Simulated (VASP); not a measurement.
# BeH2 (P-3m1) in VASP: further runs

One crystal, BeH2, is run at these levels: PBEsol, RPBE; tasks: single point.

Program: VASP 6.6.1. These are calculated values, not measurements. Logs are shortened: lines on timing, memory, paths and dates and some standing lists are left out, and cuts for length are marked.

**1. The structure**

It takes space group P-3m1 (No. 164, trigonal). Conventional cell: a = 2.310 Å, b = 2.310 Å, c = 4.102 Å, α = 90.00°, β = 90.00°, γ = 120.00°. Be (site symmetry -3m) is surrounded by 6 H at 1.60 Å. Around H (site symmetry 3m) lie 3 Be at 1.60 Å.

The cell was built by a generator and needn't be a form met in nature.

**2. Single point, PBEsol**

INCAR reads:

```
ALGO     = Normal         # electronic algorithm
EDIFF    = 1E-6           # SCF threshold, eV
ENCUT    = 520            # plane-wave cutoff, eV
GGA      = PS             # functional
ISIF     = 2              # what is computed and relaxed
ISMEAR   = 0              # smearing method
LASPH    = T              # aspherical terms in the spheres
LCHARG   = F              # write CHGCAR
LREAL    = F              # projectors in reciprocal space
LWAVE    = F              # write WAVECAR
NBANDS   = 9              # bands
NELM     = 60             # most SCF steps
PREC     = Accurate       # precision mode
SIGMA    = 0.01           # smearing width, eV
```

KPOINTS reads:

```
k-points
0
Gamma
  12 12 6
```

POSCAR reads:

```
BeH2
1.0
    2.3101472029      0.0000002549      0.0000000000
   -1.1550738222      2.0006460368      0.0000000000
    0.0000000000      0.0000000000      4.1021654970
Be H
1 2
Direct
    0.0000000000      0.0000000000      0.0000000000
    0.3333333333      0.6666666667      0.2150686024
    0.6666666667      0.3333333333      0.7849313976
```

Potentials or basis: VASP PAW PBE potentials, release 64 (Be, H).

Command:

```console
$ cat potpaw_PBE.64/Be/POTCAR potpaw_PBE.64/H/POTCAR > POTCAR
$ mpirun -np 1 vasp_std > vasp.out
```

OUTCAR:

```text
EDIFF = 1E-6
   ENCUT = 520
   GGA = PS
   ISIF = 2
   ISMEAR = 0
   LASPH = T
   LREAL = F
   NELM = 60
   PREC = Accurate

 ion  position               nearest neighbor table
   1  0.000  0.000  0.000-   2 1.60   3 1.60   3 1.60   2 1.60   3 1.60   2 1.60
   2  0.333  0.667  0.215-   1 1.60   1 1.60   1 1.60
   3  0.667  0.333  0.785-   1 1.60   1 1.60   1 1.60

  LATTYP: Found a hexagonal cell.
 ALAT       =     2.3101472029
 C/A-ratio  =     1.7757160634

  Lattice vectors:

 A1 = (   2.3101472029,   0.0000002549,   0.0000000000)
 A2 = (  -1.1550738222,   2.0006460368,   0.0000000000)
 A3 = (   0.0000000000,   0.0000000000,   4.1021654970)

Analysis of symmetry for initial positions (statically):
=====================================================================
 Subroutine PRICEL returns:
 Original cell was already a primitive cell.

 Routine SETGRP: Setting up the symmetry group for a
 hexagonal supercell.

 Subroutine GETGRP returns: Found 12 space group operations
 (whereof 12 operations were pure point group operations)
 out of a pool of 24 trial point group operations.

The static configuration has the point symmetry D_3d.

Analysis of symmetry for dynamics (positions and initial velocities):
=====================================================================
 Subroutine PRICEL returns:
 Original cell was already a primitive cell.

 Routine SETGRP: Setting up the symmetry group for a
 hexagonal supercell.

 Subroutine GETGRP returns: Found 12 space group operations
 (whereof 12 operations were pure point group operations)
 out of a pool of 24 trial point group operations.

The dynamic configuration has the point symmetry D_3d.

 Subroutine INISYM returns: Found 12 space group operations
 (whereof 12 operations are pure point group operations),
 and found     1 'primitive' translations

----------------------------------------------------------------------------------------

                                     Primitive cell

  volume of cell :      18.9593

  direct lattice vectors                    reciprocal lattice vectors
     2.310147203  0.000000255  0.000000000     0.432872821  0.249919303  0.000000000
    -1.155073822  2.000646037  0.000000000    -0.000000055  0.499838511  0.000000000
     0.000000000  0.000000000  4.102165497     0.000000000  0.000000000  0.243773685

  length of vectors
     2.310147203  2.310147203  4.102165497     0.499838511  0.499838511  0.243773685

  position of ions in fractional coordinates (direct lattice)
     0.000000000  0.000000000  0.000000000
     0.333333333  0.666666667  0.215068602
     0.666666667  0.333333333  0.784931398

  ion indices of the primitive-cell ions
   primitive index   ion index
                 1           1
                 2           2
                 3           3

----------------------------------------------------------------------------------------

 KPOINTS: k-points

Automatic generation of k-mesh.
 Grid dimensions read from file:
 generate k-points for:   12   12    6

 Generating k-lattice:

  Cartesian coordinates                     Fractional coordinates (reciprocal lattice)
     0.036072735  0.020826609  0.000000000     0.083333333 -0.000000000  0.000000000
    -0.000000005  0.041653209  0.000000000    -0.000000000  0.083333333  0.000000000
     0.000000000  0.000000000  0.040628948     0.000000000  0.000000000  0.166666667

  Length of vectors
     0.041653209  0.041653209  0.040628948

  Shift w.r.t. Gamma in fractional coordinates (k-lattice)
     0.000000000  0.000000000  0.000000000

 Subroutine IBZKPT returns following result:
 ===========================================

 Found    100 irreducible k-points:

 Following reciprocal coordinates:
            Coordinates               Weight
  0.000000  0.000000  0.000000      1.000000
  0.083333  0.000000  0.000000      6.000000
  0.166667  0.000000  0.000000      6.000000
  0.250000  0.000000  0.000000      6.000000
  0.333333  0.000000  0.000000      6.000000
  0.416667  0.000000  0.000000      6.000000
[... 16 lines left out ...]
  0.166667  0.000000  0.166667      6.000000
 -0.000000  0.166667  0.166667      6.000000
 [... further k-points ...]
   k-points           NKPTS =    100   k-points in BZ     NKDIM =    100   number of bands    NBANDS=      9
   number of dos      NEDOS =    301   number of ions     NIONS =      3
   total plane-waves  NPLWV =  10368
   dimension x,y,z NGX =    18 NGY =   18 NGZ =   32
   dimension x,y,z NGXF=    36 NGYF=   36 NGZF=   64
   ions per type =               1   2
   NGX,Y,Z   is equivalent  to a cutoff of  12.95, 12.95, 12.97 a.u.
   NGXF,Y,Z  is equivalent  to a cutoff of  25.91, 25.91, 25.94 a.u.
 SYSTEM =  unknown system
   PREC   = accura    normal or accurate (medium, high low for compatibility)
   ISTART =      0    job   : 0-new  1-cont  2-samecut
   ICHARG =      2    charge: 1-file 2-atom 10-const
   ISPIN  =      1    spin polarized calculation?
   LNONCOLLINEAR =      F non collinear calculations
   LSORBIT =      F    spin-orbit coupling
   LASPH  =      T    aspherical Exc in radial PAW
   ENCUT  =  520.0 eV  38.22 Ry    6.18 a.u.   4.30  4.30  7.63*2*pi/ulx,y,z
   NELM   =     60;   NELMIN=  2; NELMDL= -5     # of ELM steps
   EDIFF  = 0.1E-05   stopping-criterion for ELM
   LREAL  =      F    real-space projection
   EDIFFG = 0.1E-04   stopping-criterion for IOM
   NSW    =      0    number of steps for IOM
   IBRION =     -1    ionic relax: 0-MD 1-quasi-New 2-CG
   NFREE  =      0    steps in history (QN), initial steepest desc. (CG)
   ISIF   =      2    stress and relaxation
   ISYM   =      2    0-nonsym 1-usesym 2-fastsym
   POTIM  = 0.5000    time-step for ionic-motion
   TEBEG  =    0.0;   TEEND  =   0.0 temperature during run
   PSTRESS=    0.0 pullay stress
   NELECT =       4.0000    total number of electrons
   NUPDOWN=      -1.0000    fix difference up-down
   EMIN   =  10.00;   EMAX   =-10.00  energy-range for DOS
   EFERMI =   0.00;   METHOD = LEGACY
   ISMEAR =     0;   SIGMA  =   0.01  broadening in eV -4-tet -1-fermi 0-gaus
   EFERMI_NEDOS =   21; number of points for ismear=-14 and -15
   IALGO  =     38    algorithm
   IMIX   =      4    mixing-type and parameters
     AMIX     =   0.40;   BMIX     =  1.00
     AMIX_MAG =   1.60;   BMIX_MAG =  1.00
  volume/ion in A,a.u.               =       6.32        42.65
  Fermi-wavevector in a.u.,A,eV,Ry     =   0.974587  1.841702 12.923074  0.949819
  Thomas-Fermi vector in A             =   2.105058
   LORBIT       =      0    0 simple, 1 ext, 2 COOP (PROOUT), +10 PAW based schemes
   GGA     = PS    functional components
   LHFCALC =     F    Hartree Fock is set to
   AEXX    =    0.0000 exact exchange contribution
   IVDW    =     0    specifies the selected vdW correction
   LEPSILON=     F    determine dielectric tensor
   LRPA    =     F    only Hartree local field effects (RPA)
 non-spin polarized calculation
 Gauss-broadening in eV      SIGMA  =   0.01
  energy-cutoff  :      520.00
  volume of cell :       18.96
 maximum number of plane-waves:       537
 NGX is ok and might be reduce to    18
   NGX =  9   NGY =  9   NGZ = 15

 number of electron       4.0000001 magnetization

 Free energy of the ion-electron system (eV)
  ---------------------------------------------------
  ext. energy  EPLUGINS =         0.00000000
  ---------------------------------------------------
  free energy    TOTEN  =       -10.50303494 eV

  energy without entropy =      -10.50303494  energy(sigma->0) =      -10.50303494

 E-fermi :   0.4830     XC(G=0):  -9.0842

 val. band max:        0.4172154918   @ k =   0.2500   0.2500   0.0000
 cond. band min:       4.2321738169   @ k =   0.4167   0.0000   0.3333
 fundamental gap:      3.8149583251
 Fermi energy:         0.4830444188

 k-point     1 :       0.0000    0.0000    0.0000
  band No.  band energies     occupation
      1      -9.3948      2.00000
      2      -3.6905      2.00000
      3       4.8951      0.00000
      4      18.5499      0.00000
      5      18.5499      0.00000
      6      21.0907      0.00000
      7      23.3756      0.00000
      8      25.0849      0.00000
      9      27.0798      0.00000

 k-point     2 :       0.0833    0.0000    0.0000
  band No.  band energies     occupation
      1      -9.1990      2.00000
      2      -3.4601      2.00000
      3       5.0914      0.00000
      4      17.1508      0.00000
      5      17.8312      0.00000
      6      19.9957      0.00000
      7      22.8592      0.00000
      8      24.5007      0.00000
      9      28.1773      0.00000

 k-point     3 :       0.1667    0.0000    0.0000
  band No.  band energies     occupation
      1      -8.6160      2.00000
      2      -2.7798      2.00000
      3       5.6631      0.00000
      4      13.6793      0.00000
      5      16.3869      0.00000
      6      18.5616      0.00000
      7      21.5641      0.00000
      8      23.9588      0.00000
      9      28.7558      0.00000

 k-point     4 :       0.2500    0.0000    0.0000
  band No.  band energies     occupation
      1      -7.6652      2.00000
      2      -1.7030      2.00000
      3       6.4560      0.00000
      4      10.2912      0.00000
      5      14.9785      0.00000
      6      15.9108      0.00000
      7      20.5602      0.00000
      8      22.6277      0.00000
      9      25.5597      0.00000

 k-point     5 :       0.3333    0.0000    0.0000
  band No.  band energies     occupation
      1      -6.4026      2.00000
      2      -0.4301      2.00000
      3       6.0943      0.00000
      4       9.1286      0.00000
      5      12.5619      0.00000
      6      13.8873      0.00000
      7      19.1584      0.00000
      8      21.1483      0.00000
      9      23.1897      0.00000

 k-point     6 :       0.4167    0.0000    0.0000
  band No.  band energies     occupation
      1      -5.0197      2.00000
      2       0.2469      2.00000
      3       5.1788      0.00000
      4       9.2870      0.00000
      5      10.6085      0.00000
      6      13.2093      0.00000
      7      16.4673      0.00000
      8      20.8801      0.00000
      9      22.0023      0.00000
[... 169 lines left out ...]
 k-point    21 :       0.0833    0.0000    0.1667
  band No.  band energies     occupation
      1      -9.0725      2.00000
      2      -3.9409      2.00000
      3       6.0727      0.00000
      4      17.1753      0.00000
      5      17.8469      0.00000
      6      19.7733      0.00000
      7      20.3635      0.00000
      8      24.9974      0.00000
      9      28.3245      0.00000

 k-point    22 :      -0.0000    0.0833    0.1667
  band No.  band energies     occupation
      1      -9.0721      2.00000
      2      -3.9429      2.00000
      3       6.0818      0.00000
      4      17.1416      0.00000
      5      17.8508      0.00000
      6      19.6998      0.00000
      7      20.4355      0.00000
      8      25.1222      0.00000
      9      28.2129      0.00000

 k-point    23 :       0.1667    0.0000    0.1667
  band No.  band energies     occupation
      1      -8.4955      2.00000
      2      -3.2477      2.00000
      3       6.5859      0.00000
      4      13.8038      0.00000
      5      16.4080      0.00000
      6      18.4167      0.00000
      7      20.0826      0.00000
      8      23.8371      0.00000
      9      26.4113      0.00000

 k-point    24 :      -0.0000    0.1667    0.1667
  band No.  band energies     occupation
      1      -8.4921      2.00000
      2      -3.2649      2.00000
      3       6.6819      0.00000
      4      13.6443      0.00000
      5      16.4117      0.00000
      6      18.4958      0.00000
      7      19.7750      0.00000
      8      23.7086      0.00000
      9      27.3522      0.00000

 [... further k-points ...]
[... 5 lines left out ...]
  --------------------------------------------------------------------------------------
  -------------------------------------------------------------------------------------
  Total        0.0050988      0.0050988     -0.0086072     -0.0000000     -0.0000000      0.0000000
  in kB        0.4308781      0.4308781     -0.7273629     -0.0000000     -0.0000000      0.0000000
  external PRESSURE =       0.0447978 kB  Pullay stress =       0.0000000 kB

 VOLUME and BASIS-vectors are now :
 -----------------------------------------------------------------------------
  energy-cutoff  :      520.00
  volume of cell :       18.96
      direct lattice vectors                 reciprocal lattice vectors
     2.310147203  0.000000255  0.000000000     0.432872821  0.249919303  0.000000000
    -1.155073822  2.000646037  0.000000000    -0.000000055  0.499838511  0.000000000
     0.000000000  0.000000000  4.102165497     0.000000000  0.000000000  0.243773685

 POSITION                                       TOTAL-FORCE (eV/Angst)
 -----------------------------------------------------------------------------------
      0.00000      0.00000      0.00000        -0.000000      0.000000      0.000000
     -0.00000      1.33376      0.88225         0.000000      0.000000      0.008633
      1.15507      0.66688      3.21992        -0.000000     -0.000000     -0.008633
 -----------------------------------------------------------------------------------
    total drift:                                0.000000     -0.000000      0.000000

  FREE ENERGIE OF THE ION-ELECTRON SYSTEM (eV)
  ---------------------------------------------------
  free  energy   TOTEN  =       -10.5030349376 eV

  energy  without entropy=      -10.5030349376  energy(sigma->0) =      -10.50303494
```

It took 6.3 s on 1 thread of Intel Xeon 6975P-C (Granite Rapids), shared host; peak memory 0.13 GiB.

Results:

```yaml
Free_energy: -10.5030 eV
Pressure: 0.0 GPa
Largest_force: 0.009 eV/Å
Band_gap_on_the_k_mesh: 3.81 eV, indirect (least direct gap 4.19 eV)
```

Forces on the atoms (eV/Å):
```
Be   0.000  0.000  0.000
H    0.000  0.000  0.009
H    0.000  0.000 -0.009
```

Levels at points of the mesh, in eV from the valence-band top:
```csv
k point,band 1,band 2,band 3,band 4,band 5,band 6
"(0.00, 0.00, 0.00)",-9.81,-4.11,4.48,18.13,18.13,20.67
"(0.50, 0.00, 0.00)",-4.67,-0.43,5.94,6.40,11.51,12.56
"(0.00, 0.00, 0.50)",-9.18,-5.92,10.46,12.33,18.19,18.19
"(0.50, 0.00, 0.50)",-4.40,-0.38,4.28,5.24,12.68,16.09
```

Caveat: the PAW data sets were made with another functional, which shifts forces and pressure a little.

**3. Single point, RPBE**

INCAR reads:

```
SYSTEM = BeH2
ALGO     = Normal         ! electronic algorithm
EDIFF    = 1E-6           ! SCF threshold, eV
ENCUT    = 520            ! plane-wave cutoff, eV
GGA      = RP             ! functional
ISIF     = 2              ! what is computed and relaxed
ISMEAR   = 0              ! smearing method
LASPH    = .True.         ! aspherical terms in the spheres
LCHARG   = .False.        ! write CHGCAR
LREAL    = .False.        ! projectors in reciprocal space
LWAVE    = .False.        ! write WAVECAR
NBANDS   = 9              ! bands
NELM     = 100            ! most SCF steps
PREC     = Accurate       ! precision mode
SIGMA    = 0.01           ! smearing width, eV
```

KPOINTS reads:

```
k-points
0
Gamma
  12 12 6
  0 0 0
```

POSCAR is that of step 2.

Potentials or basis: VASP PAW PBE potentials, release 64 (Be, H).

Command:

```console
$ cat potpaw_PBE.64/Be/POTCAR potpaw_PBE.64/H/POTCAR > POTCAR
$ mpirun -np 1 vasp_std > vasp.out
```

It took 6.4 s on 1 thread of Intel Xeon 6975P-C (Granite Rapids), shared host; peak memory 0.13 GiB.

Results (log left out):

* Free energy: -10.1749 eV
* Pressure: 2.6 GPa
* Largest force: 0.061 eV/Å
* Band gap on the k mesh: 4.17 eV, indirect (least direct gap 4.55 eV)

Forces on the atoms (eV/Å):
```
Be   0.000  0.000  0.000
H    0.000  0.000 -0.061
H    0.000  0.000  0.061
```

Levels at points of the mesh, in eV from the valence-band top:
| k point | band 1 | band 2 | band 3 | band 4 | band 5 | band 6 |
| --- | --- | --- | --- | --- | --- | --- |
| (0.00, 0.00, 0.00) | -9.66 | -4.00 | 5.06 | 18.50 | 18.50 | 20.77 |
| (0.50, 0.00, 0.00) | -4.54 | -0.39 | 6.20 | 6.59 | 12.00 | 12.88 |
| (0.00, 0.00, 0.50) | -9.07 | -5.70 | 11.13 | 12.51 | 18.55 | 18.55 |
| (0.50, 0.00, 0.50) | -4.28 | -0.37 | 4.64 | 5.53 | 13.00 | 16.20 |

Caveat: the PAW data sets were made with another functional, which shifts forces and pressure a little. A k mesh can miss the band edges.
